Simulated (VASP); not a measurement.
Computed with PBEsol GGA, VASP's PBE PAW potentials (set 64) (plane waves; VASP 6.6.1).

Input for VASP

### KPOINTS
```
Automatic mesh
0
Gamma
5 5 3
0 0 0
```

POSCAR:
```
Pd3S
4.5531730
  0.8091840569  -0.5875550962   0.0000000000
  0.8091840569   0.5875550962   0.0000000000
  0.0000000000   0.0000000000   1.4092018906
Pd S
6 2
Cart
  1.3032071074  -0.1810844806   1.0569014180
  0.3151610065   0.1810844806   0.3523004727
  1.3032071074   0.1810844806   0.3523004727
  0.3151610065  -0.1810844806   1.0569014180
  0.8091840569   0.0000000000   0.0000000000
  0.8091840569   0.0000000000   0.7046009453
  0.8091840569   0.3622982234   0.3523004727
  0.8091840569  -0.3622982234   1.0569014180
```

**INCAR**
```
SIGMA=0.1   # width (eV)
ENCUT=300
SYSTEM=Pd3S
ALGO=Normal   # blocked Davidson
LREAL=.FALSE.
LCHARG=.FALSE.
ISMEAR=-1   # Fermi-Dirac
PREC=Accurate
ISIF=2   # forces and stress, cell fixed
EDIFF=1E-6
GGA=PS
NELM=100   # most electronic steps
LMAXMIX=4   # l cut-off of mixed one-centre charges
LWAVE=.FALSE.
LASPH=.TRUE.
```

POTCAR, in this order: Pd S (PBE.64 set). Program: vasp_std.

At this cut-off the stress carries a Pulay error, which pulls relaxed volumes low.

Q: What does the run give for the energy per atom (σ→0), pressure, largest force, band gap (on the k-mesh)?

A: 
```json
{
  "energy per atom (σ→0)": "-5.821 eV/atom",
  "band gap (on the k-mesh)": "none (metal, semimetal or under 0.01 eV)",
  "pressure": "-5.24 GPa",
  "largest_force": "0.076 eV/Å"
}
```

File OSZICAR:
```
...
DAV:   9    -0.466252756778E+02    0.63802E-01   -0.20148E-01  1680   0.534E+00    0.519E-01
DAV:  10    -0.466251896359E+02    0.86042E-04   -0.19489E-02  1659   0.715E-01    0.278E-01
DAV:  11    -0.466247258169E+02    0.46382E-03   -0.21146E-03  1678   0.419E-01    0.163E-01
DAV:  12    -0.466247905774E+02   -0.64761E-04   -0.30667E-04  1660   0.186E-01    0.872E-02
DAV:  13    -0.466247141576E+02    0.76420E-04   -0.28226E-04  1747   0.185E-01    0.120E-02
DAV:  14    -0.466247156117E+02   -0.14540E-05   -0.21463E-05  1652   0.349E-02    0.802E-03
DAV:  15    -0.466247155690E+02    0.42718E-07   -0.75700E-07   855   0.790E-03
   1 F= -.46624716E+02 E0= -.46567712E+02  d E =-.114008E+00
```

The structure comes from a computed database's Pd3S entry (Cmcm); how it stands against other phases isn't given here. The cell was not relaxed at this level. The k-mesh is coarse (spacing up to 0.33 per Å, 2π included), so the numbers may not be converged in it.
